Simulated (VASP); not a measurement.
Level of theory: PBEsol GGA, VASP's PBE PAW potentials (set 64) (plane waves; VASP).

A VASP calculation is set up with these files.

File POSCAR:
```
TaC
1
    0.0000000000     2.2217117846     2.1772775489
    2.1772775489     0.0000000000     2.1772775489
    2.1772775489     2.2217117846     0.0000000000
Ta C
1 1
Direct
  0.0000000000   0.0000000000   0.0000000000
  0.5000000000   0.5000000000   0.5000000000
```

INCAR:
```
# general
SYSTEM  = TaC
PREC    = Accurate
ENCUT   = 600
LREAL   = .FALSE.
LASPH   = .TRUE.

# electronic loop
EDIFF   = 1E-7
NELM    = 100
ALGO    = Normal
LMAXMIX = 6

# smearing
ISMEAR  = 1
SIGMA   = 0.1

# functional
GGA     = PS

# ions
ISIF    = 2

# output
LWAVE   = .FALSE.
LCHARG  = .FALSE.
```

### KPOINTS
```
Automatic mesh
0
Gamma
14 14 14
0 0 0
```

POTCAR, in this order: Ta_pv C (PBE.64 set). Program: vasp_std.

Output

**OUTCAR**
```
 ion  position               nearest neighbor table
   1  0.000  0.000  0.000-   2 2.18   2 2.18   2 2.18   2 2.18   2 2.22   2 2.22
   2  0.500  0.500  0.500-   1 2.18   1 2.18   1 2.18   1 2.18   1 2.22   1 2.22
  LATTYP: Found a body centered tetragonal cell.
 ALAT       =     3.0791354387
 C/A-ratio  =     1.4430750637
 Subroutine PRICEL returns:
 Original cell was already a primitive cell.
 Subroutine GETGRP returns: Found 16 space group operations
The static configuration has the point symmetry D_4h.
The dynamic configuration has the point symmetry D_4h.
 Subroutine INISYM returns: Found 16 space group operations
 Subroutine IBZKPT returns following result:
 Found    244 irreducible k-points:

 Following reciprocal coordinates:
            Coordinates               Weight
  0.000000  0.000000  0.000000      1.000000
  0.071429  0.000000  0.000000      8.000000
  0.142857  0.000000  0.000000      8.000000
  0.214286  0.000000  0.000000      8.000000
  0.285714  0.000000  0.000000      8.000000
  0.357143  0.000000  0.000000      8.000000
  0.428571  0.000000  0.000000      8.000000
  0.500000  0.000000  0.000000      4.000000
...
```

**OSZICAR**
```
       N       E                     dE             d eps       ncg     rms          rms(c)
DAV:   1     0.859905736353E+02    0.85991E+02   -0.90110E+03  5368   0.150E+03
DAV:   2    -0.232528202594E+02   -0.10924E+03   -0.10470E+03  6246   0.346E+02
DAV:   3    -0.266640427984E+02   -0.34112E+01   -0.33504E+01  6862   0.537E+01
DAV:   4    -0.267123572000E+02   -0.48314E-01   -0.46662E-01  6216   0.585E+00
DAV:   5    -0.267137856458E+02   -0.14284E-02   -0.14296E-02  6793   0.577E-01    0.278E+01
DAV:   6    -0.235552430324E+02    0.31585E+01   -0.13906E+01  5841   0.309E+01    0.112E+01
DAV:   7    -0.234966110911E+02    0.58632E-01   -0.27330E-01  5989   0.496E+00    0.644E+00
DAV:   8    -0.234676661525E+02    0.28945E-01   -0.54445E-02  5788   0.215E+00    0.322E-01
DAV:   9    -0.234668330597E+02    0.83309E-03   -0.64760E-03  6153   0.548E-01    0.161E-01
DAV:  10    -0.234666691314E+02    0.16393E-03   -0.10254E-03  6009   0.328E-01    0.265E-02
DAV:  11    -0.234666589053E+02    0.10226E-04   -0.41646E-05  6157   0.728E-02    0.160E-02
DAV:  12    -0.234666581017E+02    0.80360E-06   -0.30614E-06  6427   0.194E-02    0.507E-03
DAV:  13    -0.234666579768E+02    0.12490E-06   -0.95131E-08  3334   0.397E-03    0.106E-03
DAV:  14    -0.234666579816E+02   -0.48067E-08   -0.11870E-08  2870   0.130E-03
   1 F= -.23466658E+02 E0= -.23466560E+02  d E =-.295150E-03
```

File OUTCAR:
```
------------------------ aborting loop because EDIFF is reached ----------------------------------------
  FORCE on cell =-STRESS in cart. coord.  units (eV):
  Direction    XX          YY          ZZ          XY          YZ          ZX
  --------------------------------------------------------------------------------------
  Total        2.6379665      0.8051906      2.6379665      0.0000000      0.0000000      0.0000000
  in kB      200.6478736     61.2440635    200.6478736      0.0000000      0.0000000      0.0000000
  external PRESSURE =     154.1799369 kB  Pullay stress =       0.0000000 kB
  volume of cell :       21.06
      direct lattice vectors                 reciprocal lattice vectors
     0.000000000  2.221711785  2.177277549    -0.229644585  0.225051694  0.229644585
     2.177277549  0.000000000  2.177277549     0.229644585 -0.225051694  0.229644585
     2.177277549  2.221711785  0.000000000     0.229644585  0.225051694 -0.229644585
  FREE ENERGIE OF THE ION-ELECTRON SYSTEM (eV)
  ---------------------------------------------------
  free  energy   TOTEN  =       -23.4666579816 eV

  energy  without entropy=      -23.4663628320  energy(sigma->0) =      -23.46655960
```
(Selected blocks of OUTCAR.)

The compound is TaC in the rock salt structure. This cell was strained or had an atom moved on purpose. The electron count is odd and the run is not spin-polarised, which forces a metal.
